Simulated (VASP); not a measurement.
The system is Nb2SiO2.

```
CELL_PARAMETERS angstrom
-1.76151 1.76151 5.50009
1.76151 -1.76151 5.50009
1.76151 1.76151 -5.50009
ATOMIC_POSITIONS crystal
Nb 0.14205 0.14205 0.00000
Nb 0.85795 0.85795 0.00000
Si 0.50000 0.50000 0.00000
O 0.63320 0.63320 0.00000
O 0.36680 0.36680 0.00000
```

The cell was built by a generator and needn't be a form met in nature.

```yaml
Program: VASP 6.6.1
Task: relaxation of cell and atoms
Functional: PBE
Potentials_or_basis: VASP PAW PBE potentials, release 64 (Nb_sv, Si, O)
Cutoff: 520 eV
k_mesh: 6 × 6 × 6
Occupations: gaussian, width 0.15 eV
Spin: no spin polarisation
```

At the start: pressure 8.5 GPa; volume 13.65 Å³/atom.

Q: Where does the relaxation end?

A: Over 19 steps the energy falls by 1242.6 meV/atom and the volume is 11.79 Å³/atom (-13.6 %); space group I4/mmm (No. 139, to 0.05 Å).

The path:
```csv
step,energy change (eV),largest force (eV/Å),pressure (GPa),volume (Å³)
1,0.0000,9.9678,8.46,68.26
2,-2.8141,1.5639,-28.82,74.04
3,-2.9869,1.6866,-28.21,74.33
4,-3.2916,1.6562,-30.29,74.88
5,-3.7545,0.7561,-33.86,75.85
6,-0.6985,4.8642,106.68,45.83
7,-6.0481,0.6856,-10.53,61.88
8,-6.0693,0.8060,-6.67,60.94
9,-6.0706,0.8476,-5.59,60.66
10,-6.1795,0.5810,2.29,58.64
11,-6.1848,0.5579,0.74,58.99
12,-6.2100,0.0576,-0.81,59.11
13,-6.2110,0.0503,-0.98,59.14
14,-6.2100,0.2056,-1.50,59.18
15,-6.2112,0.0501,-1.35,59.14
16,-6.2111,0.0354,2.08,58.33
17,-6.2138,0.0206,0.55,58.73
18,-6.2139,0.0214,0.61,58.75
19,-6.2131,0.0340,-0.11,58.95
```

Final structure:
```
Nb Si O
1.0
    -1.45265    1.45265    6.98358
     1.45265   -1.45265    6.98358
     1.45265    1.45265   -6.98358
Nb Si O
2 1 2
Direct
  0.13807 0.13807 0.00000
  0.86193 0.86193 0.00000
  0.50000 0.50000 0.00000
  0.69832 0.69832 0.00000
  0.30167 0.30167 0.00000
```

Caveat: the k mesh is coarse (spacing up to 0.42 Å⁻¹), so the values aren't converged; the relaxation stopped at a loose force limit of 0.08 eV/Å, so its end isn't a converged minimum.

Run time: the PBE cell relaxation behind this (5 atoms in its input) took 15 min of wall time on one MPI rank of Intel Xeon Platinum 8488C (Sapphire Rapids). The command was `mpirun -np 1 vasp_std > vasp.out`. The host was shared with other jobs.
